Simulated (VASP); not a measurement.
# SnSe: structure and properties in VASP, part 3 of 11

What structure and properties does r2SCAN + rVV10 give SnSe, and how near are they to the measured ones? Left out of this account: 1 further run (core levels: core levels are not valid at this level). The start is a computed cell from the Materials Project.

VASP 6.6.1, plane waves and PAW; the level of theory is named at each step.

So far, gap on the k-mesh (eV): step 2 (full relaxation (r2SCAN + rVV10)) 0.984.

## 4. Single point with fields (r2SCAN + rVV10)

Level of this step: r2SCAN with rVV10; plane waves and PAW (Sn_d, Se) (VASP).

The relaxed cell gets a fresh self-consistent run, on a basis set for its own volume, to fix the density and to check the remaining stress.

The input, INCAR:

```
SYSTEM = SnSe
PREC = Accurate
ENCUT = 400
EDIFF = 1E-06
NELM = 100
ISMEAR = 0
SIGMA = 0.05
LREAL = .FALSE.
ALGO = Normal
METAGGA = R2SCAN
LUSE_VDW = .TRUE.
IVDW_NL = 2
BPARAM = 11.95
CPARAM = 0.0093
LASPH = .TRUE.
NBANDS = 49
LORBIT = 11
LWAVE = .FALSE.
LCHARG = .TRUE.
ISIF = 2
LELF = .TRUE.
LVHAR = .TRUE.
```

The input, POSCAR:

```
SnSe
1.0
   11.5360300577      0.0000000000      0.0000000000
    0.0000000000      4.1220954806      0.0000000000
    0.0000000000      0.0000000000      4.5860693156
Sn Se
4 4
Direct
    0.6175420852      0.7500000000      0.3821711671
    0.8824579148      0.2500000000      0.8821711671
    0.3824579148      0.2500000000      0.6178288329
    0.1175420852      0.7500000000      0.1178288329
    0.1464903121      0.2500000000      0.5155170547
    0.6464903121      0.2500000000      0.9844829453
    0.3535096879      0.7500000000      0.0155170547
    0.8535096879      0.7500000000      0.4844829453
```

The input, KPOINTS:

```
Automatic mesh
0
Gamma
3 7 6
0 0 0
```

The projector-augmented-wave data sets are Sn_d and Se (PBE family, release 64).

Launch:

```bash
$ mpirun -np 4 vasp_std
```

What it wrote:

```text
[banner, memory and clock lines left out]
running    4 mpi-ranks, on    1 nodes
 distrk:  each k-point on    4 cores,    1 groups
 distr:  one band on    1 cores,    4 groups

 POSCAR found type information on POSCAR SnSe
 POSCAR found :  2 types and       8 ions
 [... a notice as in an earlier step ...]

 [... a notice as in an earlier step ...]

 LDA part: xc-table for (None), standard interpolation
|                                                                             |
|           W    W    AA    RRRRR   N    N  II  N    N   GGGG   !!!           |
|           W    W   A  A   R    R  NN   N  II  NN   N  G    G  !!!           |
|           W    W  A    A  R    R  N N  N  II  N N  N  G       !!!           |
|           W WW W  AAAAAA  RRRRR   N  N N  II  N  N N  G  GGG   !            |
|           WW  WW  A    A  R   R   N   NN  II  N   NN  G    G                |
|           W    W  A    A  R    R  N    N  II  N    N   GGGG   !!!           |
|                                                                             |
|     The number of bands has been changed from the values supplied in        |
|     The orbitals not found in the WAVECAR file will be initialized with     |
|     random numbers, which is usually adequate. For correlated               |
|     calculations, however, you should redo the groundstate calculation.     |
|     I found NBANDS = 49. Now, NBANDS = 52.                                  |
|                                                                             |

 POSCAR, INCAR and KPOINTS ok, starting setup
 FFT: planning ... GRIDC
 FFT: planning ... GRID_SOFT
 FFT: planning ... GRID
 WAVECAR not read
 entering main loop
       N       E                     dE             d eps       ncg     rms          rms(c)
Total rVV10 correction in eV:      1.9503505    88.0370346
DAV:   1     0.678062688148E+03    0.67806E+03   -0.32457E+04  3488   0.173E+03
DAV:   2    -0.305364985323E+02   -0.70860E+03   -0.68133E+03  3360   0.508E+02
DAV:   3    -0.161931945882E+03   -0.13140E+03   -0.12537E+03  3924   0.187E+02
DAV:   4    -0.170946296918E+03   -0.90144E+01   -0.88400E+01  3912   0.507E+01
DAV:   5    -0.171238681332E+03   -0.29238E+00   -0.29110E+00  3976   0.971E+00    0.772E+00
Total rVV10 correction in eV:      1.9753320    88.0370353
DAV:   6    -0.157724619369E+03    0.13514E+02   -0.40673E+00  4396   0.179E+01    0.520E+00
Total rVV10 correction in eV:      2.0066836    88.0370353
DAV:   7    -0.157774297560E+03   -0.49678E-01   -0.81093E-01  4096   0.375E+00    0.190E+00
Total rVV10 correction in eV:      2.0123419    88.0370353
DAV:   8    -0.157789087717E+03   -0.14790E-01   -0.38676E-02  4096   0.141E+00    0.603E-01
Total rVV10 correction in eV:      2.0155272    88.0370353
DAV:   9    -0.157792868802E+03   -0.37811E-02   -0.87295E-03  3796   0.412E-01    0.240E-01
Total rVV10 correction in eV:      2.0165498    88.0370353
DAV:  10    -0.157793190773E+03   -0.32197E-03   -0.10554E-03  4224   0.263E-01    0.953E-02
Total rVV10 correction in eV:      2.0175841    88.0370353
DAV:  11    -0.157793370255E+03   -0.17948E-03   -0.39866E-04  3752   0.111E-01    0.177E-02
Total rVV10 correction in eV:      2.0177016    88.0370353
DAV:  12    -0.157793374678E+03   -0.44231E-05   -0.43176E-05  4556   0.449E-02    0.115E-02
Total rVV10 correction in eV:      2.0178724    88.0370353
DAV:  13    -0.157793377192E+03   -0.25142E-05   -0.10623E-05  3728   0.182E-02    0.309E-03
Total rVV10 correction in eV:      2.0178594    88.0370353
DAV:  14    -0.157793376480E+03    0.71236E-06   -0.89501E-07  1884   0.733E-03
Total rVV10 correction in eV:      2.0178541    88.0370353
Total rVV10 correction in eV:      2.0178570    88.0370353
   1 F= -.15779338E+03 E0= -.15779338E+03  d E =-.672064E-17
```

The job ended after 3.1 min (4 MPI ranks of Intel Xeon 6975P-C (Granite Rapids), shared host; peak memory 1.1 GiB).

OUTCAR, selected parts (step 4):

```text
 Found     32 irreducible k-points:

   k-points           NKPTS =     32   k-points in BZ     NKDIM =     32   number of bands    NBANDS=     52

   NELECT =      80.0000    total number of electrons

 E-fermi :   5.3087

 k-point     1 :       0.0000    0.0000    0.0000
  band No.  band energies     occupation
    ...
     36       3.0432      2.00000
     37       3.4023      2.00000
     38       4.0154      2.00000
     39       4.2233      2.00000
     40       4.6556      2.00000
     41       6.0585      0.00000
     42       8.0066      0.00000
     43       8.1117      0.00000
     44       8.1922      0.00000
     45       8.3915      0.00000
    ...

 k-point     2 :       0.3333    0.0000    0.0000
  band No.  band energies     occupation
    ...
     36       2.9926      2.00000
     37       3.2026      2.00000
     38       3.2822      2.00000
     39       4.3706      2.00000
     40       4.5866      2.00000
     41       7.1427      0.00000
     42       7.8159      0.00000
     43       7.9131      0.00000
     44       8.1525      0.00000
     45       8.7719      0.00000
    ...

  Total       -0.0140236     -0.0505123     -0.0499655      0.0000000      0.0000000      0.0000000
  in kB       -0.1030279     -0.3711018     -0.3670843      0.0000000      0.0000000      0.0000000
  external PRESSURE =      -0.2804047 kB  Pullay stress =       0.0000000 kB

 POSITION                                       TOTAL-FORCE (eV/Angst)
 -----------------------------------------------------------------------------------
      7.12398      3.09157      1.75266         0.006689     -0.000000      0.006294
     10.18006      1.03052      4.04570        -0.006689      0.000000      0.006294
      4.41205      1.03052      2.83341        -0.006689     -0.000000     -0.006294
      1.35597      3.09157      0.54037         0.006689     -0.000000     -0.006294
      1.68992      1.03052      2.36420        -0.001639      0.000000     -0.000693
      7.45793      1.03052      4.51491        -0.001639     -0.000000      0.000693
      4.07810      3.09157      0.07116         0.001639     -0.000000     -0.000693
      9.84611      3.09157      2.22187         0.001639     -0.000000      0.000693
 -----------------------------------------------------------------------------------
    total drift:                                0.000000     -0.000000      0.000000

  FREE ENERGIE OF THE ION-ELECTRON SYSTEM (eV)
  ---------------------------------------------------
  free  energy   TOTEN  =      -157.7933764800 eV

  energy  without entropy=     -157.7933764800  energy(sigma->0) =     -157.79337648

[... 9 parts as in an earlier step ...]

[... 5 further parts left out ...]
```

This step gave:

| Property | Result |
| --- | --- |
| SCF cycles | 14 |
| bands | 52 |
| Fermi energy | 5.309 eV |
| pressure | -0.02804 GPa |

Valence electrons inside each PAW sphere by angular momentum. Sphere charges, by row:

| atom | s (e) | p (e) | d (e) | tot (e) |
| --- | --- | --- | --- | --- |
| Sn1 | 1.314 | 0.784 | 9.991 | 12.09 |
| Sn2 | 1.314 | 0.784 | 9.991 | 12.09 |
| Sn3 | 1.314 | 0.784 | 9.991 | 12.09 |
| Sn4 | 1.314 | 0.784 | 9.991 | 12.09 |
| Se5 | 1.466 | 2.378 | 0.025 | 3.869 |
| Se6 | 1.466 | 2.378 | 0.025 | 3.869 |
| Se7 | 1.466 | 2.378 | 0.025 | 3.869 |
| Se8 | 1.466 | 2.378 | 0.025 | 3.869 |

Valence density in the ac plane at fractional y = 0.250, with atoms of Sn and Se within 0.2 Å of it. It is the smooth field of the valence electrons, not physical close to the nuclei.

Values in units of 1e0 e/Å³, 7 rows by 16 columns, each cell a mean:
```
0.1 0.1 0.1 0.0 0.1 0.1 0.2 0.1 0.2 0.7 0.5 0.7 0.4 4.3 8.4 1.3
0.1 0.2 0.4 0.2 0.2 1.4 2.6 0.5 0.1 0.3 0.5 0.3 0.2 2.0 4.0 0.6
0.2 0.6 0.6 0.6 0.4 4.4 8.6 1.3 0.1 0.1 0.1 0.1 0.1 0.2 0.3 0.1
0.2 0.7 0.3 0.7 0.3 1.5 2.9 0.5 0.1 0.0 0.0 0.0 0.0 0.1 0.1 0.0
0.1 0.4 0.6 0.4 0.1 0.1 0.2 0.1 0.1 0.1 0.1 0.1 0.0 0.0 0.0 0.0
0.1 0.1 0.2 0.1 0.0 0.0 0.0 0.0 0.1 0.3 0.5 0.3 0.1 0.1 0.1 0.1
0.1 0.0 0.0 0.0 0.0 0.0 0.0 0.0 0.1 0.6 0.4 0.7 0.3 0.9 1.7 0.4
```
Columns run along a (11.5 Å), rows up along c (4.6 Å). Atoms in or near the plane, at fractional coordinates: Sn at (0.88, 0.88), Sn at (0.38, 0.62), Se at (0.15, 0.52), Se at (0.65, 0.98).

Electrostatic potential energy in the ac plane at fractional y = 0.250, with atoms of Sn and Se within 0.2 Å of it. With pseudopotentials it is smooth inside the atoms' cores, unlike the true potential.

Ten even steps from '0' (-83 eV) to '9' (4 eV), each cell a mean:
```
99999999999999999974554798400048
99999999999888999996446998300038
99999999997434799999889998620259
99986689984000489999999999876789
99854458983000389999999999999999
99746647985101589999999999999999
99844458998656899999999999999999
99975679999999999999999999999999
99999999999999999999999999999999
99999999999999999998889999999999
99999999999999999986446899987899
99999999999999999974554799732379
```
Columns run along a (11.5 Å; values clipped at the 3rd and 97th percentile), rows up along c (4.6 Å). Atoms in or near the plane, at fractional coordinates: Sn at (0.88, 0.88), Sn at (0.38, 0.62), Se at (0.15, 0.52), Se at (0.65, 0.98).

ELF in the ac plane at fractional y = 0.250, with atoms of Sn and Se within 0.2 Å of it. It is the smooth field of the valence electrons, not physical close to the nuclei.

Values, 7 rows by 16 columns, each cell a mean:
```
0.30 0.11 0.18 0.11 0.07 0.17 0.20 0.13 0.46 0.87 0.72 0.83 0.48 0.23 0.23 0.48
0.22 0.61 0.78 0.58 0.24 0.28 0.28 0.36 0.24 0.71 0.83 0.67 0.29 0.27 0.24 0.39
0.42 0.87 0.79 0.83 0.46 0.22 0.22 0.47 0.28 0.17 0.29 0.17 0.09 0.20 0.25 0.17
0.50 0.82 0.59 0.81 0.51 0.36 0.38 0.56 0.28 0.05 0.05 0.03 0.03 0.07 0.07 0.05
0.25 0.71 0.79 0.72 0.31 0.28 0.46 0.43 0.10 0.19 0.35 0.22 0.04 0.04 0.06 0.04
0.08 0.26 0.45 0.31 0.06 0.05 0.09 0.05 0.20 0.64 0.77 0.66 0.25 0.23 0.40 0.35
0.25 0.05 0.07 0.04 0.03 0.06 0.06 0.04 0.48 0.81 0.63 0.80 0.49 0.38 0.44 0.57
```
Columns run along a (11.5 Å), rows up along c (4.6 Å). Atoms in or near the plane, at fractional coordinates: Sn at (0.88, 0.88), Sn at (0.38, 0.62), Se at (0.15, 0.52), Se at (0.65, 0.98).

In this run the pressure is -0.03 GPa, small enough to go on.

(Part 3 of 11 ends here.)

[Lines on the potential files, build, host, timing and source positions are cut from VASP's logs without a mark.]

[Logs are printed without paths, hosts, clocks, repeated set-up lines and the standing remarks that a program may print on its own settings, such as how far it seeks lower states.]

[Hosts, paths, dates, database ids (printed as entryN), source tags and the programs' standing remarks are cut or masked in the printed files.]

[A measured line is paired with the nearest computed mode of its activity, which favours agreement.]

[In band tables of VASP the shares of atoms and orbitals are scaled to a sum of 1 inside the atoms' spheres.]
